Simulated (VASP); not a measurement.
Method: PBEsol GGA, VASP's PBE PAW potentials (set 64) (plane waves; VASP).

Input for VASP

### POSCAR
```
CaF2(111) slab
1.0
  3.8367177172   0.0000000000   0.0000000000
 -1.9183593555   3.3226945362   0.0000000000
  0.0000000000   0.0000000000  24.3044241573
F Ca
6 3
Cart
  1.9183606113   1.1075637378   8.2363804761
 -0.0000022496   2.2151307984  11.3690506190
  0.0000000000   0.0000000000   9.8027033954
  0.0000000000   0.0000000000  14.5017207619
  1.9183606113   1.1075637378  12.9353735383
 -0.0000022496   2.2151307984  16.0680436812
 -0.0000022496   2.2151307984   9.0195419357
  0.0000000000   0.0000000000  12.1522120787
  1.9183606113   1.1075637378  15.2848822216
```

### INCAR
```
ALGO  =  Normal
DIPOL  =  0.5 0.5 0.5
EDIFF  =  1E-5
EDIFFG  =  -0.03
ENCUT  =  450
GGA  =  PS
IBRION  =  2
IDIPOL  =  3
ISIF  =  2
ISMEAR  =  0
LASPH  =  .TRUE.
LCHARG  =  .FALSE.
LDIPOL  =  .TRUE.
LREAL  =  .FALSE.
LWAVE  =  .TRUE.
NELM  =  100
NELMIN  =  4
NSW  =  50
PREC  =  Normal
SIGMA  =  0.05
SYSTEM  =  CaF2(111) slab
```

**KPOINTS**
```
kpoints
0
gamma
6 6 1
0 0 0
```

POTCAR, in this order: F Ca_sv (PBE.64 set). Program: vasp_std.

Problem. Predict the energy per atom (σ→0).

Solution. 
```yaml
energy per atom (σ→0): -5896 meV/atom
```

### OSZICAR
```
...
DAV:   5    -0.530604866494E+02    0.20668E-05   -0.57094E-05   700   0.550E-02
   3 F= -.53060487E+02 E0= -.53060487E+02  d E =-.219205E-02
       N       E                     dE             d eps       ncg     rms          rms(c)
DAV:   1    -0.530604291146E+02    0.59602E-04   -0.26889E-01   614   0.289E+00    0.609E-02
DAV:   2    -0.530609132332E+02   -0.48412E-03   -0.50761E-03   708   0.392E-01    0.289E-02
DAV:   3    -0.530609039923E+02    0.92409E-05   -0.10679E-04   940   0.650E-02    0.192E-02
DAV:   4    -0.530608952913E+02    0.87010E-05   -0.30584E-05   612   0.700E-02
   4 F= -.53060895E+02 E0= -.53060895E+02  d E =-.408642E-03
```

The cell is a thin slab with vacuum, built from CaF2 (fluorite): (111) face.
